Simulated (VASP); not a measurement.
# RPA total energies of ZnO (zincite)

Aim: total energies of ZnO (zincite) from exact exchange and RPA correlation, beside cheaper functionals. The scan starts from a database cell, scaled to the smallest volume of the series. The cell is of the wurtzite type, one of the forms listed for this formula. Left out of this account: 4 further runs (empty bands, exx and self-consistent run: the chain at volume ratio 0.99 didn't finish; RPA: ended at its time limit). The start is a cell from a database of measured crystal structures.

Program: VASP 6.6.1. Level of theory: LDA; plane waves and PAW (Zn_GW, O_GW), in the first sound run; inputs show where later runs differ. Results are calculated unless marked as measured.

## Step 1: Set-up

The structure is hexagonal, space group P6_3mc (No. 186). The conventional cell has a = 3.160 Å, b = 3.160 Å, c = 5.063 Å, α = 90.00°, β = 90.00°, γ = 120.00°. Nearest to Zn lie 4 O at 1.92 Å. Nearest to O lie 4 Zn at 1.92 Å. Farther neighbours and most contacts between anions are not listed.

## Step 2: Orbitals, volume ratio 0.92

RPA gives no stress here, so the energy is scanned over volumes, at one cutoff and mesh. Volumes are given as ratios to a reference cell, and this first cell is that cell scaled to 0.92. Each point starts from LDA orbitals, tightly converged.

INCAR

```
SYSTEM = ZnO
PREC = Accurate
ENCUT = 460
EDIFF = 1E-08
NELM = 100
ISMEAR = 0
SIGMA = 0.05
LREAL = .FALSE.
ALGO = Normal
GGA = CA
NBANDS = 24
LORBIT = 11
LWAVE = .TRUE.
LCHARG = .FALSE.
KPAR = 4
```

POSCAR

```
ZnO
1.0
    3.1602406537      0.0000000000      0.0000000000
   -1.5801203269      2.7368486882      0.0000000000
    0.0000000000      0.0000000000      5.0630144059
Zn O
2 2
Direct
    0.6666666667      0.3333333333      0.0000000000
    0.3333333333      0.6666666667      0.5000000000
    0.3333333333      0.6666666667      0.8790100000
    0.6666666667      0.3333333333      0.3790100000
```

KPOINTS

```
Automatic mesh
0
Gamma
6 6 3
0 0 0
```

PAW data sets: Zn_GW and O_GW (LDA family, release 64).

Started as:

```console
mpirun -np 4 vasp_std
```

The log of the run:

```text
[banner, memory and clock lines left out]
running    4 mpi-ranks, on    1 nodes
 distrk:  each k-point on    1 cores,    4 groups
 distr:  one band on    1 cores,    1 groups

 POSCAR found type information on POSCAR ZnO
 POSCAR found :  2 types and       4 ions
 LDA part: xc-table for (Slater(with rela. corr.)+CA(PZ))
 , standard interpolation
 POSCAR, INCAR and KPOINTS ok, starting setup
 FFT: planning ... GRIDC
 FFT: planning ... GRID_SOFT
 FFT: planning ... GRID
 WAVECAR not read
 entering main loop
       N       E                     dE             d eps       ncg     rms          rms(c)
DAV:   1     0.352581741714E+03    0.35258E+03   -0.15917E+04   784   0.330E+03
DAV:   2     0.416061783254E+02   -0.31098E+03   -0.29222E+03   776   0.555E+02
DAV:   3    -0.214003391806E+02   -0.63007E+02   -0.61789E+02   896   0.289E+02
DAV:   4    -0.243001228752E+02   -0.28998E+01   -0.28847E+01  1080   0.691E+01
DAV:   5    -0.243365084949E+02   -0.36386E-01   -0.36381E-01   904   0.766E+00    0.990E+00
DAV:   6    -0.212346003442E+02    0.31019E+01   -0.90099E+00  1328   0.126E+02    0.314E+00
DAV:   7    -0.212659570989E+02   -0.31357E-01   -0.17244E+00  1048   0.297E+01    0.217E+00
DAV:   8    -0.212275754790E+02    0.38382E-01   -0.31430E-01  1184   0.881E+00    0.869E-01
DAV:   9    -0.212068047786E+02    0.20771E-01   -0.46951E-02  1272   0.677E+00    0.171E-01
DAV:  10    -0.212078159960E+02   -0.10112E-02   -0.15371E-02  1280   0.203E+00    0.164E-01
DAV:  11    -0.212074074166E+02    0.40858E-03   -0.15018E-03  1256   0.120E+00    0.169E-02
DAV:  12    -0.212074228302E+02   -0.15414E-04   -0.14344E-04  1088   0.192E-01    0.127E-02
DAV:  13    -0.212074204013E+02    0.24289E-05   -0.46449E-06  1248   0.879E-02    0.496E-03
DAV:  14    -0.212074202006E+02    0.20067E-06   -0.26202E-06  1304   0.319E-02    0.160E-04
DAV:  15    -0.212074201978E+02    0.28385E-08   -0.78860E-08   824   0.242E-03
   1 F= -.21207420E+02 E0= -.21207420E+02  d E =-.143102E-15
 writing wavefunctions
```

Run time: 6.8 s. Hardware: 4 MPI ranks of AMD EPYC 7R43, shared host; peak memory 0.43 GiB; 24 s of CPU time.

Lines that name or quote the potential files are left out of all logs, and their timing lines are given in words.

OUTCAR, selected parts (step 2):

```text
ion  position               nearest neighbor table
   1  0.667  0.333  0.000-   4 1.92   3 1.92   3 1.92   3 1.92
   2  0.333  0.667  0.500-   3 1.92   4 1.92   4 1.92   4 1.92
   3  0.333  0.667  0.879-   2 1.92   1 1.92   1 1.92   1 1.92
   4  0.667  0.333  0.379-   1 1.92   2 1.92   2 1.92   2 1.92

  LATTYP: Found a hexagonal cell.
 ALAT       =     3.1602406537
 C/A-ratio  =     1.6020977390

 Subroutine GETGRP returns: Found 12 space group operations
 (whereof  6 operations were pure point group operations)

The static configuration has the point symmetry C_3v.
 The point group associated with its full space group is C_6v.

 Found     14 irreducible k-points:

   k-points           NKPTS =     14   k-points in BZ     NKDIM =     14   number of bands    NBANDS=     24

   dimension x,y,z NGX =    24 NGY =   24 NGZ =   36
   dimension x,y,z NGXF=    48 NGYF=   48 NGZF=   72

   ENCUT  =  460.0 eV  33.81 Ry    5.81 a.u.   5.53  5.53  8.85*2*pi/ulx,y,z

   NELECT =      36.0000    total number of electrons

 k-points in reciprocal lattice and weights: Automatic mesh
   0.00000000  0.00000000  0.00000000       0.009
   0.16666667 -0.00000000  0.00000000       0.056
   0.33333333 -0.00000000  0.00000000       0.056
   0.50000000 -0.00000000  0.00000000       0.028
   0.16666667  0.16666667  0.00000000       0.056
   0.33333333  0.16666667  0.00000000       0.111
   0.33333333  0.33333333  0.00000000       0.019
   0.00000000  0.00000000  0.33333333       0.019
   0.16666667 -0.00000000  0.33333333       0.111
[...]
0.33333333  0.16666667  0.33333333       0.222
   0.33333333  0.33333333  0.33333333       0.037

 average (electrostatic) potential at core
       1 -63.4878       2 -63.4878       3 -71.7297       4 -71.7297

 E-fermi :   4.0547

 k-point     1 :       0.0000    0.0000    0.0000
  band No.  band energies     occupation
    ...
     14       2.8652      2.00000
     15       2.8652      2.00000
     16       3.6863      2.00000
     17       3.7858      2.00000
     18       3.7858      2.00000
     19       4.6698      0.00000
     20       9.1918      0.00000
     21      12.1969      0.00000
     22      16.8599      0.00000
     23      16.8599      0.00000
    ...

 k-point     2 :       0.1667   -0.0000    0.0000
  band No.  band energies     occupation
    ...
     14       1.8903      2.00000
     15       2.4707      2.00000
     16       2.6590      2.00000
     17       3.4747      2.00000
     18       3.5720      2.00000
     19       6.1582      0.00000
     20      10.2729      0.00000
     21      12.1268      0.00000
     22      14.7106      0.00000
     23      16.6594      0.00000
    ...

 k-point     3 :       0.3333   -0.0000    0.0000
  band No.  band energies     occupation
    ...
     14       0.3531      2.00000
     15       1.3945      2.00000
     16       1.6560      2.00000
     17       2.8520      2.00000
     18       3.1010      2.00000
     19       8.2118      0.00000
     20      11.5280      0.00000
     21      11.7547      0.00000
     22      12.8035      0.00000
     23      15.1977      0.00000
    ...

  Total        0.9734794      0.9734794      1.5908439     -0.0000000     -0.0000000     -0.0000000
  in kB       35.6169930     35.6169930     58.2046970     -0.0000000     -0.0000000     -0.0000000
  external PRESSURE =      43.1462277 kB  Pullay stress =       0.0000000 kB

  energy-cutoff  :      460.00
  volume of cell :       43.79
      direct lattice vectors                 reciprocal lattice vectors
     3.160240654  0.000000000  0.000000000     0.316431598  0.182691868  0.000000000
    -1.580120327  2.736848688  0.000000000     0.000000000  0.365383737  0.000000000
     0.000000000  0.000000000  5.063014406     0.000000000  0.000000000  0.197510795

 POSITION                                       TOTAL-FORCE (eV/Angst)
 -----------------------------------------------------------------------------------
      1.58012      0.91228      0.00000         0.000000      0.000000     -0.085128
     -0.00000      1.82457      2.53151         0.000000     -0.000000     -0.085128
     -0.00000      1.82457      4.45044         0.000000      0.000000      0.085128
      1.58012      0.91228      1.91893        -0.000000     -0.000000      0.085128
 -----------------------------------------------------------------------------------
    total drift:                                0.000000      0.000001     -0.001814

  FREE ENERGIE OF THE ION-ELECTRON SYSTEM (eV)
  ---------------------------------------------------
  free  energy   TOTEN  =       -21.2074201978 eV

  energy  without entropy=      -21.2074201978  energy(sigma->0) =      -21.20742020

 total charge
# of ion       s       p       d       tot
------------------------------------------
    1        0.459   0.556   9.913  10.928
    2        0.459   0.556   9.913  10.928
    3        1.514   3.441   0.000   4.955
    4        1.514   3.441   0.000   4.955
--------------------------------------------------
tot          3.946   7.995  19.826  31.766

[... 3 further parts left out ...]
```

The gap is read on the k-mesh alone, so it is an upper bound where the band edges lie off the mesh.

A gap read on the k-mesh alone can miss the band edges.

This step gave:

- free energy (TOTEN): -21.21 eV
- Fermi energy: 4.055 eV
- pressure: 4.315 GPa
- gap on the k-mesh: 0.8840 eV
- least direct gap on the k-mesh: 0.8840 eV

## Step 3: Exact exchange, volume ratio 0.92

This step: Hartree-Fock energy on LDA orbitals; plane waves and PAW (Zn_GW, O_GW) (VASP 6.6.1).

The Hartree-Fock energy is evaluated once on these orbitals (ALGO = Eigenval, NELM = 1), without letting them relax. It uses the mesh of the correlation step, and the total energy is their sum.

INCAR

```
SYSTEM = ZnO
PREC = Accurate
ENCUT = 460
ISMEAR = 0
SIGMA = 0.05
LREAL = .FALSE.
GGA = CA
NBANDS = 24
ALGO = Eigenval
NELM = 1
LHFCALC = .TRUE.
AEXX = 1
ALDAC = 0
AGGAC = 0
PRECFOCK = Normal
LWAVE = .FALSE.
LCHARG = .FALSE.
```

POSCAR is that of step 2.

KPOINTS is that of step 2.

The WAVECAR or CHGCAR of an earlier step is read.

Started as:

```console
mpirun -np 4 vasp_std
```

The log of the run:

```text
[banner, memory and clock lines left out]
running    4 mpi-ranks, on    1 nodes
 distrk:  each k-point on    4 cores,    1 groups
 distr:  one band on    1 cores,    4 groups

 POSCAR found type information on POSCAR ZnO
 POSCAR found :  2 types and       4 ions
 LDA part: xc-table for (Slater(with rela. corr.)+CA(PZ))
 , standard interpolation
 found WAVECAR, reading the header
 POSCAR, INCAR and KPOINTS ok, starting setup
 FFT: planning ... GRIDC
 FFT: planning ... GRID_SOFT
 FFT: planning ... GRID
 reading WAVECAR
 the WAVECAR file was read successfully
 initial charge from wavefunction
 entering main loop
       N       E                     dE             d eps       ncg     rms          rms(c)
EIG:   1    -0.361400390362E+02   -0.36140E+02    0.00000E+00     0   0.000E+00
   1 F= -.36140039E+02 E0= -.36140039E+02  d E =-.143102E-15
```

Run time: 2.9 min. Hardware: 4 MPI ranks; peak memory 0.35 GiB.

Parts of OUTCAR (step 3):

```text
 Found     14 irreducible k-points:

   k-points           NKPTS =     14   k-points in BZ     NKDIM =    108   number of bands    NBANDS=     24

   NELECT =      36.0000    total number of electrons

  exchange ACFDT corr.  =        -0.00000000  see jH, gK, PRB 81, 115126

 E-fermi :   4.0547

 k-point     1 :       0.0000    0.0000    0.0000
  band No.  band energies     occupation
    ...
     14      -3.8239      2.00000
     15      -3.8239      2.00000
     16      -2.6616      2.00000
     17      -2.6394      2.00000
     18      -2.6394      2.00000
     19       9.0730      0.00000
     20      15.1233      0.00000
     21      18.6364      0.00000
     22      23.6590      0.00000
     23      23.6590      0.00000
    ...

 k-point     2 :       0.1667   -0.0000    0.0000
  band No.  band energies     occupation
    ...
     14      -5.2382      2.00000
     15      -4.3475      2.00000
     16      -3.8093      2.00000
     17      -2.9723      2.00000
     18      -2.9306      2.00000
     19      10.2239      0.00000
     20      16.4541      0.00000
     21      18.2835      0.00000
     22      21.1599      0.00000
     23      23.7212      0.00000
    ...

 POSITION                                       TOTAL-FORCE (eV/Angst)
 -----------------------------------------------------------------------------------
      1.58012      0.91228      0.00000        -0.000000      0.000000     -0.136528
     -0.00000      1.82457      2.53151        -0.000000     -0.000000     -0.136528
     -0.00000      1.82457      4.45044         0.000000     -0.000000      0.136528
      1.58012      0.91228      1.91893        -0.000000     -0.000000      0.136528
 -----------------------------------------------------------------------------------
    total drift:                                0.000000      0.000001     -0.251250

  FREE ENERGIE OF THE ION-ELECTRON SYSTEM (eV)
  ---------------------------------------------------
  free  energy   TOTEN  =       -36.1400390362 eV

  energy  without entropy=      -36.1400390362  energy(sigma->0) =      -36.14003904

[... 8 parts as in an earlier step ...]

[... 5 further parts left out ...]
```

This step gave:

- free energy (TOTEN): -36.14 eV

The Hartree-Fock energy on these orbitals is -9.0350 eV an atom.

## Step 4: Empty bands, volume ratio 0.92

This step: LDA; plane waves and PAW (Zn_GW, O_GW) (VASP 6.6.1).

ALGO = Exact makes the empty bands from the converged ground state in one step. LOPTICS writes the k-derivatives of the orbitals (WAVEDER), which give the long-wavelength limit of the screening.

INCAR

```
SYSTEM = ZnO
PREC = Accurate
ENCUT = 460
ISMEAR = 0
SIGMA = 0.05
LREAL = .FALSE.
GGA = CA
NBANDS = 1000
ALGO = Exact
NELM = 1
LWAVE = .TRUE.
LCHARG = .FALSE.
LOPTICS = .TRUE.
NEDOS = 1000
CSHIFT = 0.1
```

POSCAR is that of step 3.

KPOINTS is that of step 3.

Started as:

```console
mpirun -np 4 vasp_std
```

The log of the run:

```text
[banner, memory and clock lines left out]
running    4 mpi-ranks, on    1 nodes
 distrk:  each k-point on    4 cores,    1 groups
 distr:  one band on    1 cores,    4 groups

 POSCAR found type information on POSCAR ZnO
 POSCAR found :  2 types and       4 ions
 LDA part: xc-table for (Slater(with rela. corr.)+CA(PZ))
 , standard interpolation
 found WAVECAR, reading the header
  number of bands has changed, file:    24 present:  1000
  trying to continue reading WAVECAR, but it might fail
 POSCAR, INCAR and KPOINTS ok, starting setup
 FFT: planning ... GRIDC
 FFT: planning ... GRID_SOFT
 FFT: planning ... GRID
 reading WAVECAR
 random initialization beyond band           24
 the WAVECAR file was read successfully
 initial charge from wavefunction
 entering main loop
       N       E                     dE             d eps       ncg     rms          rms(c)
DIA:   1    -0.212074201934E+02   -0.21207E+02    0.00000E+00     0   0.000E+00
   1 F= -.21207420E+02 E0= -.21207420E+02  d E =-.643279E-35
 writing wavefunctions
 optical routines
 imaginary and real dielectric function
 recalculating local potential from charge density
 direction            1
 direction            2
 direction            3
```

Run time: 25 s. Hardware: 4 MPI ranks; peak memory 0.93 GiB; 94 s of CPU time.

From OUTCAR (step 4):

```text
 Found     14 irreducible k-points:

   k-points           NKPTS =     14   k-points in BZ     NKDIM =     14   number of bands    NBANDS=   1000

   NELECT =      36.0000    total number of electrons

 E-fermi :   4.2432

 k-point     5 :       0.1667    0.1667    0.0000
  band No.  band energies     occupation
    ...
     14       0.9747      2.00000
     15       1.3367      2.00000
     16       1.9156      2.00000
     17       3.0564      2.00000
     18       3.0777      2.00000
     19       7.7763      0.00000
     20      11.4901      0.00000
     21      12.1879      0.00000
     22      13.2952      0.00000
     23      15.1803      0.00000
    ...

 k-point     6 :       0.3333    0.1667    0.0000
  band No.  band energies     occupation
    ...
     14       0.2884      2.00000
     15       0.5912      2.00000
     16       0.9746      2.00000
     17       2.2977      2.00000
     18       2.5314      2.00000
     19       9.8645      0.00000
     20      11.4027      0.00000
     21      11.8596      0.00000
     22      12.7159      0.00000
     23      14.9217      0.00000
    ...

  Total        0.9755433      0.9755433      1.5928954     -0.0000000      0.0000000      0.0000000
  in kB       35.6925055     35.6925055     58.2797588     -0.0000000      0.0000000      0.0000000
  external PRESSURE =      43.2215900 kB  Pullay stress =       0.0000000 kB

 POSITION                                       TOTAL-FORCE (eV/Angst)
 -----------------------------------------------------------------------------------
      1.58012      0.91228      0.00000        -0.000000     -0.000000     -0.085133
     -0.00000      1.82457      2.53151        -0.000000      0.000000     -0.085133
     -0.00000      1.82457      4.45044         0.000000      0.000000      0.085133
      1.58012      0.91228      1.91893         0.000000     -0.000000      0.085133
 -----------------------------------------------------------------------------------
    total drift:                                0.000000      0.000001     -0.001816

  FREE ENERGIE OF THE ION-ELECTRON SYSTEM (eV)
  ---------------------------------------------------
  free  energy   TOTEN  =       -21.2074201934 eV

  energy  without entropy=      -21.2074201934  energy(sigma->0) =      -21.20742019

 plasma frequency squared (from intraband transitions) (eV^2)
  --------------------------------------------------------------------------------------
       0.000      -0.000       0.000
      -0.000       0.000       0.000
       0.000       0.000       0.000

[... 12 parts as in an earlier step ...]

[... 1 further part left out ...]
```

WAVECAR now holds 1000 bands for 36 electrons. Its independent-particle dielectric tensor has xx, yy, zz = 7.5, 7.5, 6.9 on this mesh, which isn't tested for convergence in mesh or bands and lacks local fields.

(Continued in part 2 of 4.)

[Lines on the potential files, build, host, timing and source positions are cut from VASP's logs without a mark.]

[Logs are printed without paths, hosts, clocks, repeated set-up lines and the standing remarks that a program may print on its own settings, such as how far it seeks lower states.]

[Hosts, paths, dates, database ids (printed as entryN), source tags and the programs' standing remarks are cut or masked in the printed files.]

[Pressures printed for these runs are not shown converged in the cutoff: they can be off by several GPa and have the wrong sign.]
